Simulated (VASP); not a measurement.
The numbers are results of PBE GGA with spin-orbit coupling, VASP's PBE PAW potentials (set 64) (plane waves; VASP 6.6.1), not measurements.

VASP ran on this input.

### POSCAR
```
Sn
4.6920920
  0.0000000000   0.7071067795   0.7071067795
  0.7071067795   0.0000000000   0.7071067795
  0.7071067795   0.7071067795   0.0000000000
Sn
2
direct
  1.0000000000   1.0000000000   1.0000000000
  0.2500000000   0.2500000000   0.2500000000
```

INCAR:
```
LSORBIT=.TRUE.
LWAVE=.TRUE.
GGA_COMPAT=.FALSE.
EDIFF=1E-6   ! SCF stop (eV)
GGA=PE
ALGO=Normal
SIGMA=0.05
NELM=100   ! most electronic steps
ENCUT=350   ! plane-wave cut-off (eV)
PREC=Accurate
LMAXMIX=4
LASPH=.TRUE.   ! aspherical one-centre terms
SYSTEM=Sn
MAGMOM=6*0
ISMEAR=0   ! Gaussian
LREAL=.FALSE.   ! projection in real space or not
LCHARG=.FALSE.
```

KPOINTS:
```
Automatic mesh
0
Gamma
6 6 6
0 0 0
```

POTCAR, in this order: Sn_d (PBE.64 set). Program: vasp_ncl.

What VASP printed:

### OUTCAR
```
 ion  position               nearest neighbor table
   1  0.000  0.000  0.000-   2 2.87   2 2.87   2 2.87   2 2.87
   2  0.250  0.250  0.250-   1 2.87   1 2.87   1 2.87   1 2.87
  LATTYP: Found a face centered cubic cell.
 ALAT       =     6.6356201268
 Subroutine PRICEL returns:
 Original cell was already a primitive cell.
 Subroutine GETGRP returns: Found 48 space group operations
The static configuration has the point symmetry T_d .
 The point group associated with its full space group is O_h .
The dynamic configuration has the point symmetry T_d .
The overall configuration has the point symmetry T_d .
 Subroutine INISYM returns: Found 48 space group operations
 Subroutine IBZKPT returns following result:
 Found     16 irreducible k-points:

 Following reciprocal coordinates:
            Coordinates               Weight
  0.000000  0.000000  0.000000      1.000000
  0.166667  0.000000  0.000000      8.000000
  0.333333  0.000000  0.000000      8.000000
  0.500000  0.000000  0.000000      4.000000
  0.166667  0.166667  0.000000      6.000000
  0.333333  0.166667  0.000000     24.000000
  0.500000  0.166667  0.000000     24.000000
...
```

**OSZICAR**
```
       N       E                     dE             d eps       ncg     rms          rms(c)
DAV:   1     0.244866743875E+03    0.24487E+03   -0.11725E+04  1168   0.177E+03
DAV:   2     0.252143482127E+02   -0.21965E+03   -0.21621E+03  1164   0.481E+02
DAV:   3    -0.644380414205E+01   -0.31658E+02   -0.31402E+02  1352   0.178E+02
DAV:   4    -0.777600139877E+01   -0.13322E+01   -0.13297E+01  1316   0.420E+01
DAV:   5    -0.781768803000E+01   -0.41687E-01   -0.41679E-01  1628   0.686E+00    0.309E+00
DAV:   6    -0.778448609570E+01    0.33202E-01   -0.24542E-02  1372   0.224E+00    0.184E+00
DAV:   7    -0.776802961941E+01    0.16456E-01   -0.28699E-02  1256   0.185E+00    0.113E+00
DAV:   8    -0.776914215807E+01   -0.11125E-02   -0.47646E-03  1532   0.574E-01    0.136E-01
DAV:   9    -0.777024402226E+01   -0.11019E-02   -0.11078E-03  1228   0.374E-01    0.338E-02
DAV:  10    -0.777047464097E+01   -0.23062E-03   -0.23588E-04  1204   0.949E-02    0.136E-02
DAV:  11    -0.777050425626E+01   -0.29615E-04   -0.62865E-05  1268   0.619E-02    0.700E-03
DAV:  12    -0.777050546759E+01   -0.12113E-05   -0.19391E-06  1044   0.126E-02    0.371E-03
DAV:  13    -0.777050648427E+01   -0.10167E-05   -0.47354E-07   764   0.766E-03    0.284E-04
DAV:  14    -0.777050651552E+01   -0.31253E-07   -0.70221E-08   604   0.323E-03
   1 F= -.77705065E+01 E0= -.77698973E+01  d E =-.121835E-02  mag=     0.0000    -0.0000     0.0000
```

**OUTCAR**
```
------------------------ aborting loop because EDIFF is reached ----------------------------------------
  FORCE on cell =-STRESS in cart. coord.  units (eV):
  Direction    XX          YY          ZZ          XY          YZ          ZX
  --------------------------------------------------------------------------------------
  Total        0.0449494      0.0449494      0.0449494      0.0000000      0.0000000     -0.0000000
  in kB        0.9859377      0.9859377      0.9859377      0.0000000      0.0000000     -0.0000000
  external PRESSURE =       0.9859377 kB  Pullay stress =       0.0000000 kB
  volume of cell :       73.04
      direct lattice vectors                 reciprocal lattice vectors
     0.000000000  3.317810063  3.317810063    -0.150701815  0.150701815  0.150701815
     3.317810063  0.000000000  3.317810063     0.150701815 -0.150701815  0.150701815
     3.317810063  3.317810063  0.000000000     0.150701815  0.150701815 -0.150701815
 POSITION                                       TOTAL-FORCE (eV/Angst)
 -----------------------------------------------------------------------------------
      0.00000      0.00000      0.00000         0.000000      0.000000      0.000000
      1.65891      1.65891      1.65891        -0.000000     -0.000000     -0.000000
 -----------------------------------------------------------------------------------
    total drift:                                0.000000      0.000000      0.000000
  FREE ENERGIE OF THE ION-ELECTRON SYSTEM (eV)
  ---------------------------------------------------
  free  energy   TOTEN  =        -7.7705065155 eV

  energy  without entropy=       -7.7692881691  energy(sigma->0) =       -7.76989734

 Ion:    1  E_soc:     -0.1161424

 Ion:    2  E_soc:     -0.1161424
```
(Selected blocks of OUTCAR.)

The compound is Sn in the diamond structure, grey tin, stable below 13 °C. It was relaxed first, which changed the volume by +7 %.
